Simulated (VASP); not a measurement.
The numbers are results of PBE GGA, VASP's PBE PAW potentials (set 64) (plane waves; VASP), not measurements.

The input files of a VASP run:

**INCAR**
```
! general
SYSTEM  = Ga28As26
PREC    = Normal
ENCUT   = 400
LREAL   = Auto   ! projection in real space or not
LASPH   = .True.
ISYM    = 0
NELECT  = 215.0

! electronic loop
EDIFF   = 1E-5   ! SCF stop (eV)
NELM    = 100
NELMIN  = 4
ALGO    = Fast
LMAXMIX = 4   ! l cut-off of mixed one-centre charges

! smearing
ISMEAR  = 0   ! Gaussian
SIGMA   = 0.05   ! width (eV)

! functional
GGA     = PE

! spin
ISPIN   = 2   ! spin-polarised
NUPDOWN = 1

! ions
IBRION  = 2   ! conjugate gradients
NSW     = 60   ! most ionic steps
ISIF    = 2   ! forces and stress, cell fixed
EDIFFG  = -0.03

! output
LWAVE   = .False.
LCHARG  = .False.
LORBIT  = 10
```

**KPOINTS**
```
Automatic mesh
0
Gamma
  1 1 1
```

**POSCAR**
```
Ga28As26
1.0
  0.0000000000   8.6408795073   8.6408795073
  8.6408795073   0.0000000000   8.6408795073
  8.6408795073   8.6408795073   0.0000000000
Ga As
28 26
direct
  0.0000000000   0.0000000000   0.0000000000
  0.0000000000   0.0000000000   0.3333330000
  0.0000000000   0.0000000000   0.6666670000
  0.0000000000   0.3333330000   0.0000000000
  0.0000000000   0.3333330000   0.3333330000
  0.0000000000   0.3333330000   0.6666670000
  0.0000000000   0.6666670000   0.0000000000
  0.0000000000   0.6666670000   0.3333330000
  0.0000000000   0.6666670000   0.6666670000
  0.3333330000   0.0000000000   0.0000000000
  0.3333330000   0.0000000000   0.3333330000
  0.3333330000   0.0000000000   0.6666670000
  0.3333330000   0.3333330000   0.0000000000
  0.3299900000   0.3313130000   0.3391410000
  0.4157660000   0.4150330000   0.4172390000
  0.3312820000   0.3321340000   0.6644070000
  0.3333330000   0.6666670000   0.0000000000
  0.3323280000   0.6650620000   0.3318390000
  0.3333330000   0.6666670000   0.6666670000
  0.6666670000   0.0000000000   0.0000000000
  0.6666670000   0.0000000000   0.3333330000
  0.6666670000   0.0000000000   0.6666670000
  0.6666670000   0.3333330000   0.0000000000
  0.6686470000   0.3359880000   0.3358540000
  0.6666670000   0.3333330000   0.6666670000
  0.6666670000   0.6666670000   0.0000000000
  0.6666670000   0.6666670000   0.3333330000
  0.6666670000   0.6666670000   0.6666670000
  0.0833330000   0.0833330000   0.0833330000
  0.0833330000   0.0833330000   0.4166670000
  0.0833330000   0.0833330000   0.7500000000
  0.0833330000   0.4166670000   0.0833330000
  0.0833330000   0.4166670000   0.4166670000
  0.0833330000   0.4166670000   0.7500000000
  0.0833330000   0.7500000000   0.0833330000
  0.0833330000   0.7500000000   0.4166670000
  0.0833330000   0.7500000000   0.7500000000
  0.4166670000   0.0833330000   0.0833330000
  0.4166670000   0.0833330000   0.4166670000
  0.4166670000   0.0833330000   0.7500000000
  0.4166670000   0.4166670000   0.0833330000
  0.4166670000   0.4166670000   0.7500000000
  0.4166670000   0.7500000000   0.0833330000
  0.4166670000   0.7500000000   0.4166670000
  0.4166670000   0.7500000000   0.7500000000
  0.7500000000   0.0833330000   0.0833330000
  0.7500000000   0.0833330000   0.4166670000
  0.7500000000   0.0833330000   0.7500000000
  0.7500000000   0.4166670000   0.0833330000
  0.7500000000   0.4166670000   0.4166670000
  0.7500000000   0.4166670000   0.7500000000
  0.7500000000   0.7500000000   0.0833330000
  0.7500000000   0.7500000000   0.4166670000
  0.7500000000   0.7500000000   0.7500000000
```

POTCAR, in this order: Ga As (PBE.64 set). Program: vasp_gam. The INCAR's line for the spin-polarised start is left out here.

What VASP printed:

### OSZICAR
```
       N       E                     dE             d eps       ncg     rms          rms(c)
DAV:   1     0.128160198510E+04    0.12816E+04   -0.77237E+04   544   0.111E+03
DAV:   2    -0.603278225227E+02   -0.13419E+04   -0.12802E+04   720   0.201E+02
DAV:   3    -0.203660933608E+03   -0.14333E+03   -0.14057E+03   624   0.690E+01
DAV:   4    -0.208385802698E+03   -0.47249E+01   -0.46301E+01   656   0.128E+01
DAV:   5    -0.208531296069E+03   -0.14549E+00   -0.14333E+00   672   0.205E+00    0.197E+01
RMM:   6    -0.203335150781E+03    0.51961E+01   -0.79507E+00   544   0.425E+00    0.117E+01
RMM:   7    -0.202647322191E+03    0.68783E+00   -0.86802E+00   544   0.430E+00    0.392E+00
RMM:   8    -0.202620210380E+03    0.27112E-01   -0.92475E-01   553   0.178E+00    0.210E+00
RMM:   9    -0.202585935790E+03    0.34275E-01   -0.41410E-01   544   0.115E+00    0.520E-01
RMM:  10    -0.202589182269E+03   -0.32465E-02   -0.44193E-02   547   0.428E-01    0.328E-01
RMM:  11    -0.202592504385E+03   -0.33221E-02   -0.16416E-02   569   0.206E-01    0.227E-01
RMM:  12    -0.202597973025E+03   -0.54686E-02   -0.13728E-02   553   0.190E-01    0.135E-01
RMM:  13    -0.202599171007E+03   -0.11980E-02   -0.40731E-03   549   0.105E-01    0.752E-02
RMM:  14    -0.202599945492E+03   -0.77448E-03   -0.21138E-03   558   0.696E-02    0.607E-02
RMM:  15    -0.202600456887E+03   -0.51140E-03   -0.14610E-03   562   0.563E-02    0.428E-02
RMM:  16    -0.202600769744E+03   -0.31286E-03   -0.12897E-03   569   0.526E-02    0.245E-02
RMM:  17    -0.202600868875E+03   -0.99131E-04   -0.48047E-04   566   0.308E-02    0.130E-02
RMM:  18    -0.202600899151E+03   -0.30276E-04   -0.18606E-04   539   0.187E-02    0.654E-03
RMM:  19    -0.202600905238E+03   -0.60879E-05   -0.52127E-05   399   0.898E-03
   1 F= -.20260091E+03 E0= -.20258950E+03  d E =-.202601E+03  mag=     1.0000
       N       E                     dE             d eps       ncg     rms          rms(c)
DAV:   1    -0.202651978760E+03   -0.51080E-01   -0.10204E+00   624   0.198E+00    0.407E-01
RMM:   2    -0.202658010014E+03   -0.60313E-02   -0.73801E-02   544   0.507E-01    0.145E-01
RMM:   3    -0.202659088510E+03   -0.10785E-02   -0.11925E-02   588   0.197E-01    0.847E-02
RMM:   4    -0.202659158240E+03   -0.69730E-04   -0.17346E-03   580   0.763E-02    0.498E-02
RMM:   5    -0.202659186821E+03   -0.28580E-04   -0.47488E-04   558   0.402E-02    0.197E-02
RMM:   6    -0.202659200626E+03   -0.13805E-04   -0.13847E-04   534   0.185E-02    0.123E-02
RMM:   7    -0.202659202592E+03   -0.19663E-05   -0.22403E-05   367   0.847E-03
   2 F= -.20265920E+03 E0= -.20265200E+03  d E =-.582974E-01  mag=     1.0000
       N       E                     dE             d eps       ncg     rms          rms(c)
DAV:   1    -0.202670953249E+03   -0.11753E-01   -0.49308E-01   608   0.137E+00    0.276E-01
RMM:   2    -0.202673867825E+03   -0.29146E-02   -0.34952E-02   544   0.353E-01    0.985E-02
RMM:   3    -0.202674362869E+03   -0.49504E-03   -0.54785E-03   583   0.137E-01    0.566E-02
RMM:   4    -0.202674398095E+03   -0.35226E-04   -0.82323E-04   577   0.531E-02    0.329E-02
RMM:   5    -0.202674413475E+03   -0.15380E-04   -0.21663E-04   559   0.275E-02    0.135E-02
RMM:   6    -0.202674419717E+03   -0.62420E-05   -0.57644E-05   436   0.125E-02
   3 F= -.20267442E+03 E0= -.20266913E+03  d E =-.735145E-01  mag=     1.0000
       N       E                     dE             d eps       ncg     rms          rms(c)
DAV:   1    -0.202674935427E+03   -0.52195E-03   -0.40215E-02   632   0.392E-01    0.780E-02
RMM:   2    -0.202675182737E+03   -0.24731E-03   -0.28982E-03   544   0.102E-01    0.283E-02
RMM:   3    -0.202675227534E+03   -0.44797E-04   -0.47380E-04   588   0.398E-02    0.168E-02
RMM:   4    -0.202675230458E+03   -0.29246E-05   -0.67629E-05   460   0.155E-02
   4 F= -.20267523E+03 E0= -.20267032E+03  d E =-.743252E-01  mag=     1.0000
       N       E                     dE             d eps       ncg     rms          rms(c)
DAV:   1    -0.202687646157E+03   -0.12419E-01   -0.25277E-01   576   0.991E-01    0.197E-01
RMM:   2    -0.202688658344E+03   -0.10122E-02   -0.14719E-02   544   0.244E-01    0.691E-02
RMM:   3    -0.202688841246E+03   -0.18290E-03   -0.23030E-03   565   0.967E-02    0.367E-02
RMM:   4    -0.202688866274E+03   -0.25029E-04   -0.37328E-04   571   0.371E-02    0.240E-02
RMM:   5    -0.202688871667E+03   -0.53926E-05   -0.93316E-05   515   0.190E-02
   5 F= -.20268887E+03 E0= -.20268528E+03  d E =-.136412E-01  mag=     1.0000
       N       E                     dE             d eps       ncg     rms          rms(c)
DAV:   1    -0.202693256219E+03   -0.43899E-02   -0.53597E-01   608   0.145E+00    0.280E-01
RMM:   2    -0.202695569339E+03   -0.23131E-02   -0.31525E-02   544   0.357E-01    0.995E-02
RMM:   3    -0.202695977372E+03   -0.40803E-03   -0.50275E-03   571   0.142E-01    0.544E-02
RMM:   4    -0.202696026025E+03   -0.48653E-04   -0.78255E-04   568   0.545E-02    0.335E-02
RMM:   5    -0.202696040149E+03   -0.14124E-04   -0.19920E-04   559   0.280E-02    0.161E-02
RMM:   6    -0.202696046432E+03   -0.62829E-05   -0.46834E-05   403   0.129E-02
   6 F= -.20269605E+03 E0= -.20269355E+03  d E =-.208160E-01  mag=     1.0000
       N       E                     dE             d eps       ncg     rms          rms(c)
DAV:   1    -0.202698609508E+03   -0.25694E-02   -0.17197E-01   608   0.827E-01    0.154E-01
RMM:   2    -0.202699517893E+03   -0.90839E-03   -0.11532E-02   544   0.211E-01    0.500E-02
RMM:   3    -0.202699679984E+03   -0.16209E-03   -0.18368E-03   574   0.836E-02    0.305E-02
RMM:   4    -0.202699696075E+03   -0.16090E-04   -0.27705E-04   586   0.321E-02    0.191E-02
RMM:   5    -0.202699698859E+03   -0.27845E-05   -0.60675E-05   455   0.158E-02
   7 F= -.20269970E+03 E0= -.20269751E+03  d E =-.365243E-02  mag=     1.0000
       N       E                     dE             d eps       ncg     rms          rms(c)
DAV:   1    -0.202699744501E+03   -0.48426E-04   -0.34109E-03   664   0.116E-01    0.227E-02
RMM:   2    -0.202699763632E+03   -0.19131E-04   -0.24111E-04   542   0.304E-02    0.806E-03
RMM:   3    -0.202699768339E+03   -0.47076E-05   -0.42607E-05   392   0.127E-02    0.506E-03
RMM:   4    -0.202699768976E+03   -0.63713E-06   -0.66477E-06   307   0.497E-03
   8 F= -.20269977E+03 E0= -.20269762E+03  d E =-.372254E-02  mag=     1.0000
       N       E                     dE             d eps       ncg     rms          rms(c)
DAV:   1    -0.202700266737E+03   -0.49840E-03   -0.23767E-02   576   0.306E-01    0.624E-02
RMM:   2    -0.202700395453E+03   -0.12872E-03   -0.16747E-03   544   0.805E-02    0.204E-02
RMM:   3    -0.202700417156E+03   -0.21703E-04   -0.25192E-04   577   0.314E-02    0.119E-02
RMM:   4    -0.202700417082E+03    0.73687E-07   -0.35345E-05   391   0.121E-02
   9 F= -.20270042E+03 E0= -.20269839E+03  d E =-.648106E-03  mag=     1.0000
```

File OUTCAR:
```
------------------------ aborting loop because EDIFF is reached ----------------------------------------
  FORCE on cell =-STRESS in cart. coord.  units (eV):
  Direction    XX          YY          ZZ          XY          YZ          ZX
  --------------------------------------------------------------------------------------
  Total       31.2142192     31.9078525     32.3341125     -0.4092741      0.3969232     -0.1530098
  in kB       38.7578088     39.6190735     40.1483484     -0.5081841      0.4928483     -0.1899880
  external PRESSURE =      39.5084102 kB  Pullay stress =       0.0000000 kB
  volume of cell :     1290.34
      direct lattice vectors                 reciprocal lattice vectors
     0.000000000  8.640879507  8.640879507    -0.057864480  0.057864480  0.057864480
     8.640879507  0.000000000  8.640879507     0.057864480 -0.057864480  0.057864480
     8.640879507  8.640879507  0.000000000     0.057864480  0.057864480 -0.057864480
  FREE ENERGIE OF THE ION-ELECTRON SYSTEM (eV)
  ---------------------------------------------------
  free  energy   TOTEN  =      -202.7004170822 eV

  energy  without entropy=     -202.6963585048  energy(sigma->0) =     -202.69838779

 total charge

# of ion       s       p       d       tot
------------------------------------------
    1        1.073   1.152   0.129   2.355
    2        1.066   1.143   0.127   2.336
    3        1.073   1.152   0.129   2.354
    4        1.066   1.143   0.127   2.336
    5        1.065   1.147   0.128   2.340
    6        1.070   1.154   0.128   2.351
    7        1.073   1.152   0.129   2.355
    8        1.069   1.153   0.128   2.350
    9        1.070   1.153   0.128   2.351
   10        1.066   1.143   0.127   2.336
   11        1.065   1.144   0.127   2.336
   12        1.070   1.154   0.128   2.351
   13        1.066   1.142   0.126   2.334
   14        1.098   1.135   0.103   2.336
   15        1.148   1.113   0.055   2.316
   16        1.098   1.127   0.103   2.328
   17        1.070   1.154   0.128   2.351
   18        1.098   1.131   0.103   2.332
   19        1.070   1.154   0.128   2.352
   20        1.073   1.153   0.129   2.355
   21        1.069   1.154   0.128   2.351
   22        1.070   1.154   0.128   2.351
   23        1.069   1.154   0.128   2.351
   24        1.098   1.138   0.103   2.339
   25        1.069   1.153   0.128   2.350
   26        1.069   1.153   0.128   2.350
   27        1.069   1.154   0.128   2.351
   28        1.073   1.153   0.128   2.354
   29        1.206   1.619   0.022   2.847
   30        1.206   1.619   0.022   2.847
   31        1.208   1.621   0.022   2.852
   32        1.206   1.619   0.022   2.847
   33        1.205   1.609   0.022   2.837
   34        1.207   1.605   0.022   2.834
   35        1.208   1.621   0.022   2.852
   36        1.207   1.604   0.022   2.833
   37        1.208   1.622   0.022   2.852
   38        1.206   1.619   0.022   2.847
   39        1.207   1.605   0.022   2.834
   40        1.207   1.604   0.022   2.834
   41        1.207   1.602   0.022   2.832
   42        1.207   1.602   0.022   2.832
   43        1.207   1.605   0.022   2.834
   44        1.207   1.604   0.022   2.833
   45        1.206   1.617   0.023   2.846
   46        1.208   1.622   0.023   2.853
   47        1.207   1.604   0.022   2.833
   48        1.208   1.621   0.022   2.852
   49        1.207   1.604   0.022   2.833
   50        1.205   1.608   0.022   2.836
   51        1.206   1.617   0.023   2.846
   52        1.208   1.621   0.022   2.852
   53        1.206   1.617   0.023   2.846
   54        1.206   1.617   0.023   2.846
--------------------------------------------------
tot         61.506  74.041   3.993 139.540

 magnetization (x)

# of ion       s       p       d       tot
------------------------------------------
    1       -0.001  -0.001   0.000  -0.002
    2       -0.001   0.016   0.005   0.021
    3       -0.000   0.000   0.000   0.001
    4       -0.001   0.016   0.005   0.021
    5        0.001   0.001  -0.001  -0.000
    6       -0.001  -0.001   0.001  -0.001
    7       -0.000   0.000   0.000   0.001
    8       -0.001  -0.001   0.001  -0.001
    9       -0.001  -0.004   0.003  -0.002
   10       -0.001   0.017   0.005   0.021
   11        0.001   0.001  -0.001   0.001
   12       -0.001  -0.001   0.001  -0.001
   13        0.000   0.001  -0.001   0.001
   14       -0.024  -0.093  -0.002  -0.118
   15        0.003   0.146   0.007   0.156
   16        0.016   0.085   0.008   0.108
   17       -0.001  -0.001   0.001  -0.001
   18        0.016   0.084   0.008   0.107
   19        0.000   0.001   0.000   0.001
   20       -0.000   0.000   0.000   0.001
   21       -0.001  -0.001   0.001  -0.001
   22       -0.001  -0.004   0.003  -0.002
   23       -0.001  -0.001   0.001  -0.001
   24        0.014   0.075   0.007   0.096
   25        0.000   0.001   0.000   0.001
   26       -0.001  -0.004   0.003  -0.002
   27        0.000   0.001   0.000   0.001
...
```
(Selected blocks of OUTCAR.)

CONTCAR:
```
Ga28As26
   1.00000000000000
     0.0000000000000000    8.6408795072999993    8.6408795072999993
     8.6408795072999993    0.0000000000000000    8.6408795072999993
     8.6408795072999993    8.6408795072999993    0.0000000000000000
  Ga              As
    28    26
Direct
     0.9995594602122840    0.9995762325401031    0.9996090679522498
     0.0008851580132859    0.0012426402756658    0.3323085401690293
     0.9995920570251825    0.9996095688767281    0.6678586343259597
     0.0007933444691983    0.3322234092716650    0.0014653523722978
     0.0010491598666652    0.3322356188771702    0.3322523392681195
     0.9985555083436158    0.3322126961891442    0.6678812642205728
     0.9995777957634532    0.6679045350913773    0.9996061030692616
     0.9990077937233385    0.6677257992486515    0.3321700262418403
     0.9993277125855659    0.6677873050060940    0.6675694915082618
     0.3320622486612725    0.0010510083145705    0.0013941757562079
     0.3321828527882613    0.0006604101312172    0.3322359580878214
     0.3322460874941912    0.9986400845140685    0.6677195813315733
     0.3322106488759539    0.3322054417749409    0.0011033737344210
     0.3302386239950013    0.3312333555173253    0.3334335649072012
     0.4182283345670936    0.4158034848984602    0.4154620680440581
     0.3310509271034373    0.3309902873837395    0.6714674031387902
     0.3320892756784051    0.6671852984725760    0.9993688232775266
     0.3319056881799964    0.6704798533121696    0.3313704816641189
     0.3320054085526167    0.6674655865949120    0.6674203008855437
     0.6678645660103630    0.9996023781041343    0.9996386538186669
     0.6676368450092611    0.9997475838463901    0.3320297836652722
     0.6678762820973287    0.9992592145778734    0.6674775903706959
     0.6672088747595453    0.3319757058110639    0.0000986917409004
     0.6704030746717796    0.3330637077773855    0.3328633612452198
     0.6673708700750526    0.3320962991917812    0.6679784554164255
     0.6678172178436486    0.6675361518006132    0.9991814484965315
     0.6673717167689254    0.6680171380074407    0.3322257716827671
     0.6665765817804266    0.6666382841031744    0.6666949497921351
     0.0830080685991164    0.0830585063141927    0.0831362671969218
     0.0831633438152831    0.0829602854920297    0.4174458287835101
     0.0830588313484687    0.0830423635775838    0.7503189808801637
     0.0832253409331891    0.4174941867103457    0.0829586892619547
     0.0807462109942274    0.4174577084725883    0.4177366601408497
     0.0811490331775833    0.4174593241639330    0.7503840017256499
     0.0830790177538928    0.7502337286353840    0.0830724697271030
     0.0817161165439732    0.7502342246086153    0.4172462562742875
     0.0830872247290563    0.7503192783410932    0.7502890641900456
     0.4175759385290555    0.0830833236707039    0.0830434166689139
     0.4173496788605078    0.0809404784223797    0.4175901330416487
     0.4175043019997435    0.0809627031643966    0.7505454954712282
     0.4170360803023404    0.4169981582552274    0.0824419147744011
     0.4170915380353593    0.4171797835107698    0.7499686449610597
     0.4175012139105365    0.7504656036954023    0.0811021587572969
     0.4171545912728723    0.7500019455047534    0.4171643645485933
     0.4169635978407440    0.7493118798190224    0.7500070124740761
     0.7503163390958597    0.0831001810702950    0.0830670005802114
     0.7503996758278851    0.0820700618628773    0.4172842075137301
     0.7502442647544423    0.0830618509320148    0.7503448800575753
     0.7504708044271370    0.4172802099044325    0.0819508882804512
     0.7511068447074748    0.4177404465155252    0.4176119643809351
     0.7492350706477792    0.4169462922353425    0.7506560133871401
     0.7502218694757373    0.7503038880316762    0.0831354836317980
     0.7496390153138230    0.7504026006824184    0.4169718539297514
     0.7499418721887572    0.7499189068965642    0.7497880931772281
```

The cell is charged, with a uniform compensating background. The supercell is sampled at Γ alone, which is coarse: total energies, pressure and levels can be off, energies of defects by several tenths of an eV. The run has a spin-polarised start.

The cell is a supercell of zinc-blende GaAs, the stable phase, with an antisite defect (Ga on an As site): Ga_As, charge -1. That is the charge of the whole cell. PBE makes the gap of GaAs far too small, so electrons may sit in the host's conduction band instead of the defect's levels. The moments hint at this: one Ga neighbour of the antisite points against the other three, unlike a simple single hole. The total moment was held at 1, and other spin states weren't compared.
